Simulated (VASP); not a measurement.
A cell of Te (trig) near equilibrium:

```
Te
1.0
    2.26649    -3.92567     0.00000
    2.26649     3.92567     0.00000
    0.00000     0.00000     5.94544
Te
3
Cartesian
  0.60551   1.04878   3.96363
  3.32195   0.00000   0.00000
  0.60551  -1.04878   1.98181
```

Calculation: PBE GGA, VASP's PBE PAW potentials (set 64) (plane waves; VASP).

Unless said otherwise, spin-orbit coupling is left out, though it shifts the bands of the heavy elements here.

```csv
run,ΔE (meV/atom),σxx,σyy,σzz,"largest shear component, with its sign (GPa)",largest force (eV/Å),gap (eV)
as it is,0.0,0.00,0.00,0.01,0.00,0.007,0.24
after one change,2.5,1.14,0.38,0.91,-0.45,0.155,0.18
```
Stress is in GPa, positive when the cell is compressed; gaps are those on the k-mesh, and 0.00 means metallic.

Task: Name the change that produced these shifts.
A) biaxial strain of +3.0 % in the xy plane
B) biaxial strain of +0.5 % in the xz plane with the ions relaxed
C) atom 1 (Te) moved by 0.100 Å along z
D) uniaxial strain of -2.0 % along x

Result: D, uniaxial strain of -2.0 % along x

The compound is Te in the trig structure.
